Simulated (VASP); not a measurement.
Input:

```
EuS
1.0
    0.00000     3.04470     3.04470
    3.04470     0.00000     3.04470
    3.04470     3.04470     0.00000
Eu S
1 1
Direct
  0.00000   0.00000   0.00000
  0.50000   0.50000   0.50000
```

Calculation: PBE GGA, VASP's PBE PAW potentials (set 64) (plane waves; VASP). Settings: 400 eV cut-off, 7×7×7 Γ-centred mesh, Gaussian smearing of 0.050 eV, potentials Eu_2 S.

The 4f electrons are frozen in the core of the lanthanide potential, so 4f levels, which can set the real gap, and their magnetism are missing.

Problem. Give the stress tensor in GPa (positive for a compressed cell).

Solution. 
```
-4.88   0.00   0.00
 0.00  -4.88   0.00
 0.00   0.00  -4.88
```
The pressure is its mean diagonal, -4.88 GPa.

The compound is EuS in the rock salt structure. The cell was not relaxed at this level.
